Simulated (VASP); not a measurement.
# MgIn2Ag3Sn2Se8 (a cell with a defect): single point with PBE

Crystal: MgIn2Ag3Sn2Se8 (a cell with a defect).

```
Se In Sn Ag Mg
1.0
     8.23741    0.16411    0.11081
     0.14237    6.99679    0.22134
     0.09154    0.21079    7.14812
Se In Sn Ag Mg
8 2 2 3 1
Direct
  0.00079 0.65947 0.16789
  0.51360 0.34301 0.63790
  0.24928 0.18389 0.12271
  0.23213 0.79888 0.61380
  0.76244 0.17859 0.15329
  0.74832 0.81177 0.61699
  0.01933 0.31755 0.64573
  0.51598 0.67627 0.16943
  0.00815 0.62657 0.52664
  0.50147 0.36635 0.02663
  0.98844 0.37534 0.98179
  0.47510 0.64255 0.51706
  0.22671 0.16386 0.50726
  0.25478 0.85427 0.00492
  0.74262 0.18735 0.53067
  0.72918 0.86829 0.03113
```

The cell was built by a generator and needn't be a form met in nature.

```
Program                : VASP 6.6.1
Task                   : single point
Functional             : PBE
Potentials or basis    : VASP PAW PBE potentials, release 64 (Se, In_d, Sn_d, Ag, Mg)
Cutoff                 : 520 eV
k mesh                 : 3 × 3 × 3, shifted
Occupations            : fermi-dirac, width 0.1 eV
Spin                   : no spin polarisation
Dipole correction      : no
Further INCAR settings : LREAL = Auto; ALGO = Fast; EDIFF = 1e-06; NBANDS = 82
```

```
Pressure               : 14.5 GPa
Largest force          : 5.335 eV/Å
Band gap on the k mesh : none (metal or under the smearing width)
```

Forces in eV/Å, atoms in the order of the input:
```
Se  -0.032  2.453  0.422
Se  -1.863 -4.244  2.641
Se  -0.158 -0.199  0.711
Se  -0.381  2.976  2.386
Se  -0.558 -0.424  0.840
Se  -0.381  0.689  1.370
Se  -2.177 -3.016 -0.037
Se  -0.685  0.798 -0.879
In  -1.981  2.306 -1.913
In   0.120 -0.853 -1.146
Sn   0.098 -0.446  0.943
Sn   2.167  3.832 -1.069
Ag   2.773 -1.431 -1.915
Ag  -0.175 -0.570 -0.327
Ag   2.036 -1.302 -0.962
Mg   1.198 -0.569 -1.065
```

Stress tensor (GPa, compression positive):
```
13.34 -1.97 -3.05
-1.97 18.73  1.24
-3.05  1.24 11.45
```

Levels at points of the mesh, in eV from the Fermi level:
```csv
k point,band 67,band 68,band 69,band 70,band 71,band 72
"(0.50, 0.50, 0.50)",-2.40,0.07,0.42,0.66,1.08,1.26
```

It took 25 min on 1 thread of AMD EPYC 7R13 Processor (Zen 3), on a shared host, peak memory 0.61 GiB.
